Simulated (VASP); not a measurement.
Method: PBE GGA with D3 dispersion (Becke-Johnson damping), VASP's PBE PAW potentials (set 64) (plane waves; VASP 6.6.1).

VASP input:

**POSCAR**
```
CsCl
1
    4.1200000000     0.0000000000     0.0000000000
    0.0000000000     4.1200000000     0.0000000000
    0.0000000000     0.0000000000     4.1200000000
Cs Cl
1 1
Direct
  0.0000000000   0.0000000000   0.0000000000
  0.5000000000   0.5000000000   0.5000000000
```

File KPOINTS:
```
Regular mesh
0
G
6 6 6
```

### INCAR
```
SYSTEM = CsCl
PREC = Accurate
ENCUT = 520
EDIFF = 1E-6
NELM = 100
ALGO = Normal
LREAL = .FALSE.
LASPH = .TRUE.
ISMEAR = 0
SIGMA = 0.05
GGA = PE
IVDW = 12
LMAXMIX = 4
LWAVE = .FALSE.
LCHARG = .FALSE.
IBRION = 2
ISIF = 3
NSW = 60
EDIFFG = -0.01
```

POTCAR, in this order: Cs_sv Cl (PBE.64 set). Program: vasp_std.

Unless said otherwise, spin-orbit coupling is left out, though it shifts the bands of the heavy elements here.

Problem. What does the run give for the energy per atom (σ→0), dispersion energy, volume per atom, band gap (on the k-mesh)?

Solution. 
```json
{
 "energy per atom (σ→0)": "-3.471 eV/atom",
 "dispersion_energy": "-413 meV",
 "band gap (on the k-mesh)": "5.23 eV",
 "volume_per_atom": "35.25 Å³/atom"
}
```

### OSZICAR
```
...
   2 F= -.69421993E+01 E0= -.69421993E+01  d E =-.302607E-03
       N       E                     dE             d eps       ncg     rms          rms(c)
DAV:   1    -0.653021919170E+01   -0.18307E-02   -0.13811E-02   480   0.802E-01    0.142E-01
DAV:   2    -0.652962495242E+01    0.59424E-03   -0.10440E-03   496   0.196E-01    0.481E-02
DAV:   3    -0.652951294274E+01    0.11201E-03   -0.29964E-04   488   0.107E-01    0.260E-02
DAV:   4    -0.652950217429E+01    0.10768E-04   -0.23016E-05   520   0.315E-02    0.641E-03
DAV:   5    -0.652950126075E+01    0.91354E-06   -0.13310E-06   292   0.837E-03
   3 F= -.69422676E+01 E0= -.69422676E+01  d E =-.370913E-03
```

The compound is CsCl in the CsCl type structure. This run relaxes it. Symmetry was kept, so distortions that lower it aren't found.
